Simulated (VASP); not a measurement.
Output of a VASP run:

File OSZICAR:
```
       N       E                     dE             d eps       ncg     rms          rms(c)
DAV:   1     0.854309865822E+02    0.85431E+02   -0.84091E+03   754   0.142E+03
DAV:   2    -0.199025393725E+01   -0.87421E+02   -0.85044E+02   774   0.305E+02
DAV:   3    -0.850313809315E+01   -0.65129E+01   -0.64155E+01   964   0.813E+01
DAV:   4    -0.866532718159E+01   -0.16219E+00   -0.16214E+00   906   0.142E+01
DAV:   5    -0.867117109509E+01   -0.58439E-02   -0.58438E-02  1034   0.253E+00    0.333E+00
DAV:   6    -0.840767156806E+01    0.26350E+00   -0.26861E-01   909   0.222E+00    0.184E+00
DAV:   7    -0.832863594513E+01    0.79036E-01   -0.23182E-01   904   0.335E+00    0.430E-01
DAV:   8    -0.832837671935E+01    0.25923E-03   -0.14140E-02   909   0.154E+00    0.163E-01
DAV:   9    -0.832835118114E+01    0.25538E-04   -0.10830E-03   919   0.438E-01    0.351E-02
DAV:  10    -0.832832759649E+01    0.23585E-04   -0.10810E-04   916   0.647E-02    0.143E-02
DAV:  11    -0.832833061057E+01   -0.30141E-05   -0.24851E-05   847   0.513E-02    0.981E-03
DAV:  12    -0.832833021335E+01    0.39723E-06   -0.13200E-06   678   0.163E-02
   1 F= -.83283302E+01 E0= -.83285733E+01  d E =-.832833E+01
```

OUTCAR:
```
------------------------ aborting loop because EDIFF is reached ----------------------------------------
  FORCE on cell =-STRESS in cart. coord.  units (eV):
  Direction    XX          YY          ZZ          XY          YZ          ZX
  --------------------------------------------------------------------------------------
  Total       -0.0081159     -0.0081159     -0.0081159      0.0000000      0.0000000      0.0000000
  in kB       -0.1696598     -0.1696598     -0.1696598      0.0000000      0.0000000      0.0000000
  external PRESSURE =      -0.1696598 kB  Pullay stress =       0.0000000 kB
  volume of cell :       76.64
      direct lattice vectors                 reciprocal lattice vectors
     0.000000000  3.371425625  3.371425625    -0.148305214  0.148305214  0.148305214
     3.371425625  0.000000000  3.371425625     0.148305214 -0.148305214  0.148305214
     3.371425625  3.371425625  0.000000000     0.148305214  0.148305214 -0.148305214
  FREE ENERGIE OF THE ION-ELECTRON SYSTEM (eV)
  ---------------------------------------------------
  free  energy   TOTEN  =        -8.3283302133 eV

  energy  without entropy=       -8.3290595038  energy(sigma->0) =       -8.32857331

 reached required accuracy - stopping structural energy minimisation
```
(Selected blocks of OUTCAR.)

POSCAR:
```
Mg2Sn
1
   -0.0000000000     3.3714256251     3.3714256251
    3.3714256251    -0.0000000000     3.3714256251
    3.3714256251     3.3714256251     0.0000000000
Mg Sn
2 1
Direct
  0.2500000000   0.2500000000   0.2500000000
  0.7500000000   0.7500000000   0.7500000000
  0.0000000000   1.0000000000   1.0000000000
```

**Question.** Reconstruct the remaining input files.

**Answer.** This is not unique; one that fits is the input of the run itself, PBEsol GGA, plane waves, VASP's PBE PAW potentials (set 64).

INCAR:
```
ALGO=Normal
EDIFF=1E-6
EDIFFG=-0.02
ENCUT=500
GGA=PS
IBRION=2
ISIF=3
ISMEAR=1
LASPH=.True.
LCHARG=.False.
LMAXMIX=4
LREAL=.False.
LWAVE=.False.
NELM=100
NSW=40
PREC=Accurate
SIGMA=0.1
SYSTEM=Mg2Sn
```

### KPOINTS
```
Regular mesh
0
Gamma
  8 8 8
0 0 0
```

POTCAR, in this order: Mg Sn_d (PBE.64 set). Program: vasp_std.

The compound is Mg2Sn in the antifluorite structure. It was relaxed first.
